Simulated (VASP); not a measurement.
A convergence study with VASP on Pd (space group Fm-3m): a few settings are varied, all else stays as given below, so the limit is that of these other settings.

```
Pd
1.0
    0.00000     1.95084     1.95084
    1.95084     0.00000     1.95084
    1.95084     1.95084     0.00000
Pd
1
Direct
  0.00000   0.00000   0.00000
```

Method: PBE GGA, VASP's PBE PAW potentials (set 64) (plane waves; VASP 6.6.1). The last row used: 300 eV cut-off, 21×21×21 Γ-centred mesh shifted by (0.5, 0.5, 0.5), Fermi-Dirac smearing of 0.10 eV, potentials Pd.

```
setting        E (eV/atom)  pressure (GPa)  irreducible k-points
-------------  -----------  --------------  --------------------
2×2×2 mesh         -5.4965            3.17                     2
3×3×3 mesh         -5.1898            5.43                     6
4×4×4 mesh         -5.1995            5.96                    10
5×5×5 mesh         -5.2307            5.75                    19
6×6×6 mesh         -5.2225            5.38                    28
7×7×7 mesh         -5.2106            5.79                    44
8×8×8 mesh         -5.2161            5.80                    60
9×9×9 mesh         -5.2214            5.48                    85
10×10×10 mesh      -5.2169            5.55                   110
11×11×11 mesh      -5.2165            5.58                   146
12×12×12 mesh      -5.2189            5.68                   182
14×14×14 mesh      -5.2176            5.56                   280
15×15×15 mesh      -5.2178            5.68                   344
17×17×17 mesh      -5.2180            5.66                   489
19×19×19 mesh      -5.2181            5.67                   670
21×21×21 mesh      -5.2180            5.67                   891
```

Left out are rungs that failed or repeat a setting and relaxations that didn't move; long series are thinned to 24 rows.

The structure is a typed Pd crystal (space group no. 225). The cell was not relaxed at this level.
